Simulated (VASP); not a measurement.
Computed with PBE GGA, VASP's PBE PAW potentials (set 64) (plane waves; VASP).

VASP input:

**POSCAR**
```
WSi2
1
   -1.5995660000     1.6183030000     3.9922270000
    1.5995660000    -1.6183030000     3.9922270000
    1.5995660000     1.6183030000    -3.9922270000
Si W
2 1
Direct
  0.6650000000   0.6650000000   0.0000000000
  0.3350000000   0.3350000000   0.0000000000
 -0.0000000000   0.0304320000   0.0304320000
```

**KPOINTS**
```
Automatic mesh
0
Monkhorst-Pack
3 3 3
0 0 0
```

### INCAR
```
! general
SYSTEM  = WSi2
PREC    = Accurate
ENCUT   = 400
LREAL   = .FALSE.
LASPH   = .TRUE.

! electronic loop
EDIFF   = 1E-6
NELM    = 100
ALGO    = Normal
LMAXMIX = 6

! smearing
ISMEAR  = 1
SIGMA   = 0.1

! functional
GGA     = PE

! ions
ISIF    = 2

! output
LWAVE   = .FALSE.
LCHARG  = .FALSE.
```

POTCAR, in this order: Si W_sv (PBE.64 set). Program: vasp_std.

Output of the run:

**OSZICAR**
```
       N       E                     dE             d eps       ncg     rms          rms(c)
DAV:   1     0.114246477209E+03    0.11425E+03   -0.95483E+03   240   0.123E+03
DAV:   2    -0.210039383869E+02   -0.13525E+03   -0.13375E+03   289   0.327E+02
DAV:   3    -0.251827016755E+02   -0.41788E+01   -0.37783E+01   317   0.482E+01
DAV:   4    -0.252157250928E+02   -0.33023E-01   -0.33019E-01   275   0.518E+00
DAV:   5    -0.252160941749E+02   -0.36908E-03   -0.36907E-03   317   0.550E-01    0.242E+01
DAV:   6    -0.244929114351E+02    0.72318E+00   -0.56324E+00   254   0.166E+01    0.808E+00
DAV:   7    -0.244001307558E+02    0.92781E-01   -0.84195E-01   254   0.501E+00    0.544E+00
DAV:   8    -0.243585261778E+02    0.41605E-01   -0.13538E-01   303   0.307E+00    0.317E-01
DAV:   9    -0.243577424256E+02    0.78375E-03   -0.45536E-03   310   0.515E-01    0.193E-01
DAV:  10    -0.243576154953E+02    0.12693E-03   -0.65418E-04   275   0.235E-01    0.467E-02
DAV:  11    -0.243576083910E+02    0.71043E-05   -0.70909E-05   317   0.765E-02    0.250E-02
DAV:  12    -0.243576085245E+02   -0.13353E-06   -0.23575E-06   286   0.145E-02
   1 F= -.24357609E+02 E0= -.24355150E+02  d E =-.737526E-02
```

**OUTCAR**
```
------------------------ aborting loop because EDIFF is reached ----------------------------------------
  FORCE on cell =-STRESS in cart. coord.  units (eV):
  Direction    XX          YY          ZZ          XY          YZ          ZX
  --------------------------------------------------------------------------------------
  Total        1.2903527      0.2243760     -0.3162579      0.0000000      0.0000000      0.0000000
  in kB       50.0128730      8.6966069    -12.2578630      0.0000000      0.0000000      0.0000000
  external PRESSURE =      15.4838723 kB  Pullay stress =       0.0000000 kB
  volume of cell :       41.34
      direct lattice vectors                 reciprocal lattice vectors
    -1.599566000  1.618303000  3.992227000     0.000000000  0.308965626  0.125243379
     1.599566000 -1.618303000  3.992227000     0.312584789  0.000000000  0.125243379
     1.599566000  1.618303000 -3.992227000     0.312584789  0.308965626  0.000000000
 POSITION                                       TOTAL-FORCE (eV/Angst)
 -----------------------------------------------------------------------------------
      0.00000      0.00000      5.30966         0.548547      0.000000      0.503232
      0.00000      0.00000      2.67479         0.548547      0.000000     -0.503232
      0.09736      0.00000      0.00000        -1.097093     -0.000000     -0.000000
 -----------------------------------------------------------------------------------
    total drift:                                0.000201     -0.000000      0.000000
  FREE ENERGIE OF THE ION-ELECTRON SYSTEM (eV)
  ---------------------------------------------------
  free  energy   TOTEN  =       -24.3576085245 eV

  energy  without entropy=      -24.3502332682  energy(sigma->0) =      -24.35515011
```
(Selected blocks of OUTCAR.)

The compound is WSi2 in a distorted MoSi2 type structure: the W atom is moved off its symmetric site along x, and the cell is strained so that its x and y axes differ (space group Imm2). The forces along x and the difference between the XX and YY stresses come from this distortion. The cell was not relaxed at this level. The k-mesh is coarse (spacing up to 0.92 per Å, 2π included), so the numbers may not be converged in it. The run is one of a series of settings (KPOINTS 3×3×3 Monkhorst-Pack mesh against the base run), some of them coarse on purpose.
